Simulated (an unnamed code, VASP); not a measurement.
# MoSeS (2H-MoSSe monolayer) in two plane-wave programs

Wanted: the spread between two codes on one cell, functional and k mesh. The structure shown is the start of the unnamed-code relaxation below; VASP solves that cell, so the two are compared at the walk's first step.

Main program and level: unnamed code; plane waves, with VASP 6.6.1 beside it; PBE with D3(BJ).

## Step 1: The structure

The cell holds 3 atoms: 1 Se, 1 Mo and 1 S. Its edges and angles: a = 3.250 Å, b = 3.250 Å, c = 37.793 Å, α = 90.0°, β = 90.0°, γ = 120.0°. Vacuum lies along c.

## Step 2: unnamed code: relaxation, PBE with D3(BJ)

The unnamed code runs on its PAW soft_1 files.

The two programs are compared at the cell with which this relaxation starts, whose forces are those of its first step.

Input file input.yaml:

```yaml
crystal:
  lattice:
    - [3.25, 0.0, 0.0]
    - [-1.625, 2.8145825623, 0.0]
    - [0.0, 0.0, 37.7930713787]
  atoms:
    - { symbol: Se, position: [0.3333333333, 0.6666666667, 0.4551098752] }
    - { symbol: Mo, position: [0.0, 0.0, 0.5029605897] }
    - { symbol: S, position: [0.3333333333, 0.6666666667, 0.5448901248] }
  periodic: [true, true, false]
kpoints:
  mp_grid: { grid: [12, 12, 1] }
hamiltonian:
  xc: pbe
  dispersion: d3bj
  pseudopotentials: { kind: paw, paw: { folder: soft_1 } }
scf:
  occupations: { method: fermi_dirac, width: 0.05 }
  convergence: { dr2_threshold: 1.0e-09 }
relax:
  f_tol: 0.004
  max_steps: 90
  cell: {}
output:
  write_potential: true
  write_density: true
  volumetric_format: npy
```

Started as:

```
dft run input.yaml --threads 2 --pin off --max-ram 3072MiB --backend cpu --events-out ev --progress --plain --runs-dir out
```

Numbers of over 12 decimals in the logs are rounded to 6 here.

The log of the run:

```text
Warning: relax.cell: scf.convergence.dr2_threshold = 1e-9 eV is looser than the 1.67247982531e-10 eV advised for a relaxation that steers and ends on the stress (1e-10 eV for each atom of the cell: 3, times the square of relax.cell.stress_2d_tol = 0.05 N/m over 13.4 Å (the atoms' height at the walk's start and 5 Å past either face), 3.733e-2 GPa, over a crystal's default 0.05). What an SCF threshold leaves in a stress goes as its square root, and in the free energy as the threshold itself, and one threshold admits the most on a small cell: [figures from the program's tests cut] Set scf.convergence.dr2_threshold to 1.67247982531e-10 eV or tighter. [rest of the remark cut]
Engine: dft, x86_64-unknown-linux-gnu
Pseudopotentials: kind: paw
Pseudopotential: Se, paw, valence charge 16, recommended cutoff 420 eV (normal), soft_1/Se.paw
Pseudopotential: Mo, paw, valence charge 14, recommended cutoff 420 eV (normal), soft_1/Mo.paw
Pseudopotential: S, paw, valence charge 6, recommended cutoff 420 eV (normal), soft_1/S.paw
Functional definition: PBE
  parameter kappa = 0.804
  parameter beta = 0.066725
  exchange = pbe_x(kappa = kappa, mu = beta*pi^2/3)
  correlation = pbe_c(beta = beta)
Crystal: 3 atoms, lattice volume = 345.708 Å³
Basis set: ecut = 420 eV, 6895 PW (Γ), exchange–correlation on 48×48×512 points (8 copies of the dense FFT grid, shifted against one another)
Bands: 22, of which v1, the nominal top of the filled ones, is band 18 counted from 1 (17 counted from 0)
Symmetry: 6 space group operations
Space group: P3m1 (ITA 156), of the structure as read, at distance tolerance 7.0e-5 Å
k-points: 19 of 144 (time reversal used)
Non-local potential: Se, projectors of the file, l = 0: 2, l = 1: 2, l = 2: 3, l = 3: 1
Non-local potential: Mo, projectors of the file, l = 0: 3, l = 1: 2, l = 2: 2, l = 3: 1
Non-local potential: S, projectors of the file, l = 0: 2, l = 1: 2, l = 2: 1
PAW form: soft (Blöchl's): semilocal exchange-correlation on the pseudo side does not see the compensation charge
PAW one-centre angular grid: Se, 590 points (default); XC on 64 Gauss nodes
PAW one-centre angular grid: Mo, 590 points (default); XC on 64 Gauss nodes
PAW one-centre angular grid: S, 110 points (default); XC on 64 Gauss nodes
Initial density: superposition of atomic densities (neutral atoms: chi_scale 0, normalization atom)
Initial wavefunctions: pseudopotential atomic-orbital guess
Functional: x = pbe(κ = 0.804, μ = 0.219515), c = pbe(β = 0.066725)
SCF iter   1: F=—  HF=-11331.768029 eV  |F-HF|=—  |Δ(HF+E_count)|=         —  Δρ=3.35e-2  dr2=6.53e0  ethr=3.10e-3  ⟨swp⟩=17.0  Hψ=3760  notcnv=0
preconditioner: auto → Resta (q_TF=auto, 1.871 Å⁻¹)  ε∞=2.0  [insulator: Δε(μ)=1.384 eV  Ē_g=8.319 eV  σ=0.050 eV  W_gap=1.00  n_scr=22 (ndim 8)  ℏωp=8.5 eV  f_vac=0.801  D(μ)=0.00/eV (n_scr^D=0)  ε∞_Penn≈2.0  vacuum switching on, ρ_ref=5.0e-3 e/Å³]
SCF iter   2: F=—  HF=-11331.875128 eV  |F-HF|=—  |Δ(HF+E_count)|=   1.07e-1  Δρ=3.41e-2  dr2=1.33e1  ethr=3.10e-3  ⟨swp⟩=4.9  Hψ=1397  notcnv=0
SCF iter   3: F=—  HF=-11330.449313 eV  |F-HF|=—  |Δ(HF+E_count)|=    1.43e0  Δρ=9.09e-3  dr2=2.59e-1  ethr=3.10e-3  ⟨swp⟩=4.5  Hψ=1079  notcnv=0
SCF iter   4: F=—  HF=-11330.420585 eV  |F-HF|=—  |Δ(HF+E_count)|=   2.87e-2  Δρ=4.19e-3  dr2=3.20e-1  ethr=7.20e-4  ⟨swp⟩=3.9  Hψ=1004  notcnv=0
SCF iter   5: F=—  HF=-11330.402531 eV  |F-HF|=—  |Δ(HF+E_count)|=   1.81e-2  Δρ=2.58e-3  dr2=7.62e-2  ethr=7.20e-4  ⟨swp⟩=2.7  Hψ=605  notcnv=0
SCF iter   6: F=—  HF=-11330.395677 eV  |F-HF|=—  |Δ(HF+E_count)|=   6.85e-3  Δρ=8.57e-4  dr2=4.21e-3  ethr=2.12e-4  ⟨swp⟩=2.5  Hψ=649  notcnv=0
SCF iter   7: F=—  HF=-11330.396064 eV  |F-HF|=—  |Δ(HF+E_count)|=   3.87e-4  Δρ=3.45e-4  dr2=4.88e-4  ethr=1.17e-5  ⟨swp⟩=3.1  Hψ=846  notcnv=0
SCF iter   8: F=—  HF=-11330.395970 eV  |F-HF|=—  |Δ(HF+E_count)|=   9.41e-5  Δρ=1.21e-4  dr2=7.55e-5  ethr=1.36e-6  ⟨swp⟩=3.4  Hψ=872  notcnv=0
SCF iter   9: F=—  HF=-11330.395947 eV  |F-HF|=—  |Δ(HF+E_count)|=   2.34e-5  Δρ=4.89e-5  dr2=1.36e-5  ethr=2.10e-7  ⟨swp⟩=2.3  Hψ=683  notcnv=0
SCF iter  10: F=—  HF=-11330.395943 eV  |F-HF|=—  |Δ(HF+E_count)|=   3.86e-6  Δρ=1.72e-5  dr2=1.49e-6  ethr=3.78e-8  ⟨swp⟩=2.6  Hψ=673  notcnv=0
SCF iter  11: F=—  HF=-11330.395941 eV  |F-HF|=—  |Δ(HF+E_count)|=   1.94e-6  Δρ=1.84e-6  dr2=1.38e-8  ethr=4.14e-9  ⟨swp⟩=3.5  Hψ=900  notcnv=0
[...]
SCF 5 converged in 7 iterations: F = -11330.529600 eV  dr2 = 3.86e-10
relax step   5: F+E_penalty+E_count = -11330.52959997 eV  Δ(F+E_penalty+E_count) = -7.866e-5 eV  max|allowed force component| = 5.356e-3 eV/Å  Δτ_max = 0.0025 Å  P = -0.012 N/m  Ω = 338.760 Å³  energy of the carried Pulay correction = +1.642e-4 eV  fix = [c, alpha, beta]  reactions: c +0.000 N/m  (7 SCF iters, accepted)
[...]
relax step   6: F+E_penalty+E_count = -11330.52960155 eV  Δ(F+E_penalty+E_count) = -1.577e-6 eV  max|allowed force component| = 1.495e-4 eV/Å  Δτ_max = 0.0003 Å  P = -0.000 N/m  Ω = 338.747 Å³  energy of the carried Pulay correction = +1.645e-4 eV  fix = [c, alpha, beta]  reactions: c +0.000 N/m  (6 SCF iters, accepted)
[...]
relax step   7: F+E_penalty+E_count = -11330.52941191 eV  Δ(F+E_penalty+E_count) = +1.896e-4 eV  max|allowed force component| = 1.616e-4 eV/Å  Δτ_max = 0.0000 Å  P = +0.002 N/m  Ω = 338.747 Å³  fix = [c, alpha, beta]  reactions: c +0.000 N/m  stress off target by 1.88e-3 N/m on what of the cell is left free  SCF on the basis re-selected at this cell (its energy is not comparable with the rows above)  (5 SCF iters)
basis re-selected at this cell: Δ(F+E_penalty+E_count) = +1.896e-4 eV, ΔP = +0.002 N/m vs the last step (what re-selecting the basis moved, of the pressure what is left beyond the Pulay correction that the steps carried, after the strain that the cell walked since its last selection, with what the two solves' SCF thresholds leave and, on support functions, any second-order correction that the steps lacked; it is no m [...]
WARN: The output density's exchange-correlation potential varies sharply where the density is thin. Do not read a vacuum level from v_tot or v_xc, or from such a field of the output density. On a cell that repeats whose density bears no net charge and no dipole along the vacuum's axis use v_es (v_loc + v_h of the components); under efield.dipole_correction with no amplitude use v_es + v_field, which holds any externa [...]
SCF converged after 5 iterations
Free energy (F): -11330.529412 eV
Harris-Foulkes:  -11330.529412 eV  (|F-HF|=6.73e-10)
Internal energy: -11330.529412 eV  (E = F + TS)
E sigma→0 (E₀):  -11330.529412 eV
Fermi energy:    -4.794265 eV
--- Per-component energies (eV) ---
  E_band       = -1096.582206
  E_kinetic    = 639.389729
  E_local      = -107780.195476  (includes V_loc(G=0)·N_el)
  E_nonlocal   = -171.648531
  E_hartree    = 53483.207877
  E_xc         = -350.801526
  E_vxc        = -393.579777  (∫ρ·V_xc dr)
  E_paw        = -5950.170785  (= ΣΔE_a)
  E_vpaw       = -356.962849  (= ΣTr[D̂ρ^β])
  E_aug_tail   = -0.000321  (compensation charges beyond the density's cutoff)
  E_ewald      = 48800.689871
  E_disp       = -1.000250  (pairwise vdW)
  E_smearing   = -0.000000  (= −TS)
  E_closure    = 0.000000  (closes the sum)
  Σ components = -11330.529412   (vs F -11330.529412, Δ=0.00e0)
--- Forces (eV/Å), atoms counted from 1 ---
  atom   1  Se     0.00000000    -0.00000000    -0.00016099
  atom   2  Mo    -0.00000000     0.00000000     0.00014752
  atom   3  S      0.00000000    -0.00000000     0.00001530
  max |Σ_I F_I| component: 1.83e-6 eV/Å
--- 2D stress c σ (N/m, compression-positive) ---
        0.001884       0.000000       0.000000
        0.000000       0.001884       0.000000
        0.000000       0.000000       0.000000
  P = ½ c Tr σ = 0.0019 N/m
--- Band table (eV; the first three rows and the last of 19) ---
  k-point 0: bands = [... 14 lower, -7.6119, -6.7579, -6.7579, -5.7051, -2.7310, -2.7310, -2.3967, -2.3967]
  k-point 1: bands = [... 14 lower, -7.7965, -6.8958, -6.6985, -5.7305, -2.9159, -2.8035, -2.6504, -2.4540]
  k-point 2: bands = [... 14 lower, -7.8203, -7.1266, -6.7660, -5.9136, -3.4738, -2.9970, -2.9031, -2.1593]
  k-point 18: bands = [... 14 lower, -9.0793, -8.5583, -7.7734, -5.6177, -3.9460, -2.8067, -2.2308, -0.8730]
  the weakly bound empty levels are not read free of the cell's end (no_gap_told)
--- Relaxed structure (6 steps of the walk, 5 accepted, 1 SCFs on fresh bases) ---
  F+E_penalty+E_count = -11330.52941191 eV   max|allowed force component| = 1.616e-4 eV/Å   (the final SCF, on the basis selected at the relaxed cell)
  cell:  # Å, volume = 338.7468 Å³
    - [3.217112, 0.0, 0.0]
    - [-1.608556, 2.786101, 0.0]
    - [0.0, 0.0, 37.7930713787]
  atoms:
    - { symbol: Se, position: [0.333333, 0.666667, 0.457310] }
    - { symbol: Mo, position: [0, -3.700743415524894e-17, 0.502535] }
    - { symbol: S, position: [0.333333, 0.666667, 0.543115] }
```

Run time: 36 s. Hardware: 2 threads of Intel Xeon Platinum 8559C (Emerald Rapids), shared host; peak memory 0.61 GiB.

The column dr2 measures how far the density is from self-consistency, as an energy; F and HF (Harris–Foulkes) agree once it is small.

## Step 3: VASP: single point, PBE with D3(BJ), start cell

The same cell, functional, mesh and smearing now go to VASP, with its own data sets.

Lines of VASP's logs that name or quote its potential files are left out.

Input file INCAR:

```
SYSTEM = MoSeS
PREC = Accurate
ENCUT = 400
EDIFF = 1E-06
NELM = 120
ISMEAR = -1
SIGMA = 0.05
LREAL = .FALSE.
ALGO = Normal
GGA = PE
IVDW = 12
NBANDS = 19
LASPH = .TRUE.
LORBIT = 11
LWAVE = .FALSE.
LCHARG = .FALSE.
ISIF = 2
LDIPOL = .TRUE.
IDIPOL = 3
DIPOL = 0.5 0.5 0.501
LVHAR = .TRUE.
GGA_COMPAT = .FALSE.
EFERMI = MIDGAP
NELMDL = -8
```

Input file POSCAR:

```
MoSeS
1.0
    3.2500000000      0.0000000000      0.0000000000
   -1.6250000000      2.8145830000      0.0000000000
    0.0000000000      0.0000000000     37.7930710000
Se Mo S
1 1 1
Direct
    0.3333332149      0.6666664298      0.4551098798
    0.0000000000      0.0000000000      0.5029605824
    0.3333332149      0.6666664298      0.5448901202
```

Input file KPOINTS:

```
Automatic mesh
0
Gamma
12 12 1
0 0 0
```

Potentials, in the order of the species: Se, Mo_sv and S (PBE family, release 64).

Started as:

```
mpirun -np 1 vasp_std
```

The log of the run:

```text
[banner, memory and clock lines left out]
running    1 mpi-ranks, on    1 nodes
 distrk:  each k-point on    1 cores,    1 groups
 distr:  one band on    1 cores,    1 groups

 POSCAR found type information on POSCAR SeMoS
 POSCAR found :  3 types and       3 ions
 LDA part: xc-table for (Slater+PW92), standard interpolation
 POSCAR, INCAR and KPOINTS ok, starting setup
 FFT: planning ... GRIDC
 FFT: planning ... GRID_SOFT
 FFT: planning ... GRID
 WAVECAR not read
 entering main loop
       N       E                     dE             d eps       ncg     rms          rms(c)
DAV:   1     0.133804180126E+03    0.13380E+03   -0.11208E+04  1026   0.804E+02
DAV:   2    -0.856744388868E+01   -0.14237E+03   -0.13729E+03  1035   0.186E+02
DAV:   3    -0.220245559899E+02   -0.13457E+02   -0.13418E+02  1031   0.535E+01
DAV:   4    -0.221698881821E+02   -0.14533E+00   -0.14469E+00   980   0.628E+00
DAV:   5    -0.221725999348E+02   -0.27118E-02   -0.27107E-02   908   0.822E-01
DAV:   6    -0.221727026968E+02   -0.10276E-03   -0.10276E-03   976   0.147E-01
DAV:   7    -0.221727066151E+02   -0.39184E-05   -0.39181E-05   932   0.263E-02
DAV:   8    -0.221727068273E+02   -0.21220E-06   -0.21204E-06   939   0.571E-03    0.180E+01
DAV:   9    -0.213492629107E+02    0.82344E+00   -0.12297E+01   790   0.203E+01    0.724E+00
DAV:  10    -0.211389180675E+02    0.21034E+00   -0.88284E+00   813   0.156E+01    0.531E+00
DAV:  11    -0.208000808371E+02    0.33884E+00   -0.22463E+00   792   0.789E+00    0.131E+00
DAV:  12    -0.207920997003E+02    0.79811E-02   -0.12894E-01   902   0.223E+00    0.599E-01
DAV:  13    -0.207879700181E+02    0.41297E-02   -0.26570E-02   912   0.108E+00    0.325E-01
DAV:  14    -0.207871841154E+02    0.78590E-03   -0.63310E-03   858   0.502E-01    0.782E-02
[...]
DAV:  21    -0.207871967484E+02   -0.57057E-04   -0.36979E-06   754   0.611E-03    0.379E-03
DAV:  22    -0.207872366526E+02   -0.39904E-04   -0.87386E-07   761   0.324E-03    0.219E-03
DAV:  23    -0.207872636589E+02   -0.27006E-04   -0.10260E-06   759   0.289E-03    0.123E-03
DAV:  24    -0.207872734696E+02   -0.98108E-05   -0.17298E-07   644   0.135E-03    0.105E-03
DAV:  25    -0.207872814585E+02   -0.79889E-05   -0.18472E-07   582   0.129E-03    0.382E-04
DAV:  26    -0.207872833504E+02   -0.18919E-05   -0.16117E-08   490   0.454E-04    0.214E-04
DAV:  27    -0.207872848310E+02   -0.14805E-05   -0.23034E-08   507   0.414E-04    0.187E-04
DAV:  28    -0.207872854702E+02   -0.63921E-06   -0.59959E-09   463   0.255E-04
   1 F= -.21750395E+02 E0= -.21750395E+02  d E =-.670796E-07
```

OUTCAR, selected parts (step 3):

```text
ion  position               nearest neighbor table
   1  0.333  0.667  0.455-   2 2.61   2 2.61   2 2.61
   2  0.000  0.000  0.503-   3 2.46   3 2.46   3 2.46   1 2.61   1 2.61   1 2.61
   3  0.333  0.667  0.545-   2 2.46   2 2.46   2 2.46

  LATTYP: Found a hexagonal cell.
 ALAT       =     3.2500000000
 C/A-ratio  =    11.6286372308

 Subroutine GETGRP returns: Found  6 space group operations
 (whereof  6 operations were pure point group operations)

The static configuration has the point symmetry C_3v.

 Found     19 irreducible k-points:

   k-points           NKPTS =     19   k-points in BZ     NKDIM =     19   number of bands    NBANDS=     19

   dimension x,y,z NGX =    24 NGY =   24 NGZ =  250
   dimension x,y,z NGXF=    48 NGYF=   48 NGZF=  500

   ENCUT  =  400.0 eV  29.40 Ry    5.42 a.u.   5.30  5.30 61.63*2*pi/ulx,y,z

   NELECT =      26.0000    total number of electrons

 k-points in reciprocal lattice and weights: Automatic mesh
   0.00000000  0.00000000  0.00000000       0.007
   0.08333333  0.00000000  0.00000000       0.042
   0.16666667  0.00000000  0.00000000       0.042
   0.25000000  0.00000000  0.00000000       0.042
   0.33333333 -0.00000000  0.00000000       0.042
   0.41666667  0.00000000  0.00000000       0.042
   0.50000000  0.00000000  0.00000000       0.021
   0.08333333  0.08333333  0.00000000       0.042
   0.16666667  0.08333333  0.00000000       0.083
[...]
0.33333333  0.25000000  0.00000000       0.083
   0.33333333  0.33333333  0.00000000       0.014

 dipolmoment           0.000000      0.000000      0.038979 electrons x Angstroem

 average (electrostatic) potential at core
       1 -61.6834       2 -85.2477       3 -94.8224

 E-fermi :  -2.8645

 k-point     1 :       0.0000    0.0000    0.0000
  band No.  band energies     occupation
    ...
      9      -5.7066      2.00000
     10      -5.7058      2.00000
     11      -4.4519      2.00000
     12      -4.4519      2.00000
     13      -3.7904      2.00000
     14      -0.8382      0.00000
     15      -0.8382      0.00000
     16      -0.6659      0.00000
     17      -0.6659      0.00000
     18       1.0249      0.00000
    ...

 k-point     2 :       0.0833    0.0000    0.0000
  band No.  band energies     occupation
    ...
      9      -5.6867      2.00000
     10      -5.6434      2.00000
     11      -4.5721      2.00000
     12      -4.5250      2.00000
     13      -3.7975      2.00000
     14      -1.1037      0.00000
     15      -0.9834      0.00000
     16      -0.8364      0.00000
     17      -0.6537      0.00000
     18       1.2111      0.00000
    ...

 k-point     3 :       0.1667    0.0000    0.0000
  band No.  band energies     occupation
    ...
      9      -6.0704      2.00000
     10      -5.5548      2.00000
     11      -4.7700      2.00000
     12      -4.7570      2.00000
     13      -3.9420      2.00000
     14      -1.7241      0.00000
     15      -1.1079      0.00000
     16      -1.1051      0.00000
     17      -0.3669      0.00000
     18       1.6278      0.00000
    ...

 Edisp (eV)   -0.96311

  Total      -2.37083    -2.37083    -4.58216     0.00000    -0.00000    -0.00000
  in kB     -10.98757   -10.98757   -21.23594     0.00000    -0.00000    -0.00000
  external pressure =      -14.40 kB  Pullay stress =        0.00 kB

  energy-cutoff  :      400.00
  volume of cell :      345.71
      direct lattice vectors                 reciprocal lattice vectors
     3.250000000  0.000000000  0.000000000     0.307692308  0.177646209  0.000000000
    -1.625000000  2.814583000  0.000000000     0.000000000  0.355292418  0.000000000
     0.000000000  0.000000000 37.793071000     0.000000000  0.000000000  0.026459877

 POSITION                                       TOTAL-FORCE (eV/Angst)
 -----------------------------------------------------------------------------------
      0.00000      1.87639     17.20000        -0.000000      0.000000      1.506925
      0.00000      0.00000     19.00843        -0.000000      0.000000     -0.410715
      0.00000      1.87639     20.59307         0.000000     -0.000000     -1.096210
 -----------------------------------------------------------------------------------
    total drift:                               -0.000000      0.000557     -0.000275

  FREE ENERGIE OF THE ION-ELECTRON SYSTEM (eV)
  ---------------------------------------------------
  free  energy   TOTEN  =       -21.7503946460 eV

  energy  without entropy=      -21.7503945789  energy(sigma->0) =      -21.75039461

 vacuum level on the upper side and lower side of the slab         2.364         1.593

 total charge
# of ion       s       p       d       tot
------------------------------------------
    1        1.482   2.287   0.052   3.820
    2        2.264   6.177   3.844  12.285
    3        1.362   2.307   0.000   3.669
--------------------------------------------------
tot          5.107  10.771   3.896  19.774

[... 3 further parts left out ...]
```

This run has no spin polarisation, so a moment on Mo, if there is one, isn't seen.

## Step 4: Differences

Known differences besides the potentials themselves: the unnamed code cuts the interaction across the vacuum, VASP repeats the sheet with a dipole correction (LDIPOL); the data sets hold 36 valence electrons in the unnamed code (on its PAW soft_1 files) and 26 in VASP; the cutoff is 420 eV in the unnamed code and 400 eV in VASP. Total energies have different zeros and are not compared.

Forces (eV/Å; atoms numbered as in POSCAR):

| atom | unnamed code x, y, z | VASP x, y, z |
| --- | --- | --- |
| Se1 | 0.000, 0.000, 1.536 | 0.000, 0.000, 1.507 |
| Mo2 | 0.000, 0.000, -0.442 | 0.000, 0.000, -0.411 |
| S3 | 0.000, 0.000, -1.094 | 0.000, 0.000, -1.096 |

The forces differ by 14 meV/Å r.m.s., which is 2.2 % of the r.m.s. force of 0.636 eV/Å (both taken over all components). Where the cell holds vacuum, a pressure given here is an average over it and none of the material.

## Step 5: Summary of results

- r.m.s. force difference (single point, PBE with D3(BJ), start cell): 2.2 % of the r.m.s. force

**Reading.** The r.m.s. force difference is 2.2 % of the r.m.s. force (single point, PBE with D3(BJ), start cell), within the 3 % picked in this series as the mark of a large difference. The data sets hold unlike numbers of valence electrons (36 in the unnamed code and 26 in VASP), so part of the differences may come from the potentials. Such differences can come from data sets, numerical settings and the points named under the comparisons, not from the functional's error against experiment.

[Lines on the potential files, build, host, timing and source positions are cut from VASP's logs without a mark.]

[Logs are printed without paths, hosts, clocks, repeated set-up lines and the standing remarks that a program may print on its own settings, such as how far it seeks lower states.]

[Hosts, paths, dates, database ids (printed as entryN), source tags and the programs' standing remarks are cut or masked in the printed files.]

[VASP runs that did not converge can be left out without a line of their own.]
